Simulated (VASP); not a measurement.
Given:

```
CELL_PARAMETERS angstrom
      2.30591     1.33132     1.69095
     -2.30591     1.33132     1.69095
      0.00000    -2.66263     1.69095
ATOMIC_POSITIONS crystal
  Te 0.50000 0.50000 0.50000
```

Calculation: r2SCAN meta-GGA, VASP's PBE PAW potentials (set 64) (plane waves; VASP 6.6.1). Run with 400 eV cut-off, 11×11×11 Γ-centred mesh, first-order Methfessel-Paxton smearing of 0.10 eV, potentials Te.

Energy and stress use the plane-wave basis of the starting cell.

Question: The ions, cell shape and volume are relaxed. Which structure does the run end with?

Answer: 
```
CELL_PARAMETERS angstrom
      2.25721     1.30320     1.83210
     -2.25721     1.30320     1.83210
      0.00000    -2.60640     1.83210
ATOMIC_POSITIONS crystal
  Te 0.50000 0.50000 0.50000
```
Space group Pm-3m (221), at a tolerance of 0.03 Å.

Question: How do energy and volume change from the first to the last step?

Answer: The energy (σ→0) changes by -12.0 meV/atom and the volume by +3.8 %, in 15 ionic steps.

```json
[
 {"step": "1", "E(σ→0) (eV)": "-25.3244", "max force (eV/Å)": "0.000", "pressure (GPa)": "1.88", "volume (Å³)": "31.15"},
 {"step": "2", "E(σ→0) (eV)": "-25.3282", "max force (eV/Å)": "0.000", "pressure (GPa)": "-1.07", "volume (Å³)": "32.82"},
 {"step": "3", "E(σ→0) (eV)": "-25.3303", "max force (eV/Å)": "0.000", "pressure (GPa)": "-0.04", "volume (Å³)": "32.17"},
 {"step": "4", "E(σ→0) (eV)": "-25.3312", "max force (eV/Å)": "0.000", "pressure (GPa)": "-0.04", "volume (Å³)": "32.20"},
 {"step": "5", "E(σ→0) (eV)": "-25.3334", "max force (eV/Å)": "0.000", "pressure (GPa)": "-0.07", "volume (Å³)": "32.29"},
 {"step": "6", "E(σ→0) (eV)": "-25.3360", "max force (eV/Å)": "0.000", "pressure (GPa)": "-0.18", "volume (Å³)": "32.43"},
 {"step": "7", "E(σ→0) (eV)": "-25.3361", "max force (eV/Å)": "0.000", "pressure (GPa)": "-0.21", "volume (Å³)": "32.46"},
 {"step": "8", "E(σ→0) (eV)": "-25.3363", "max force (eV/Å)": "0.000", "pressure (GPa)": "-0.26", "volume (Å³)": "32.49"},
 {"step": "9", "E(σ→0) (eV)": "-25.3347", "max force (eV/Å)": "0.000", "pressure (GPa)": "1.04", "volume (Å³)": "31.75"},
 {"step": "10", "E(σ→0) (eV)": "-25.3364", "max force (eV/Å)": "0.000", "pressure (GPa)": "0.02", "volume (Å³)": "32.32"},
 {"step": "11", "E(σ→0) (eV)": "-25.3364", "max force (eV/Å)": "0.000", "pressure (GPa)": "0.03", "volume (Å³)": "32.33"},
 {"step": "12", "E(σ→0) (eV)": "-25.3364", "max force (eV/Å)": "0.000", "pressure (GPa)": "-0.13", "volume (Å³)": "32.41"},
 {"step": "13", "E(σ→0) (eV)": "-25.3364", "max force (eV/Å)": "0.000", "pressure (GPa)": "0.02", "volume (Å³)": "32.33"},
 {"step": "14", "E(σ→0) (eV)": "-25.3364", "max force (eV/Å)": "0.000", "pressure (GPa)": "0.02", "volume (Å³)": "32.33"},
 {"step": "15", "E(σ→0) (eV)": "-25.3364", "max force (eV/Å)": "0.000", "pressure (GPa)": "0.00", "volume (Å³)": "32.34"}
]
```

The structure comes from a computed database's Te entry (R-3m); how it stands against other phases isn't given here. This run relaxes it. It ends almost simple cubic: the cell is still very slightly rhombohedral (R-3m, angle 90.23°) and counts as Pm-3m only within the tolerance. Symmetry was kept, so distortions that lower it aren't found.
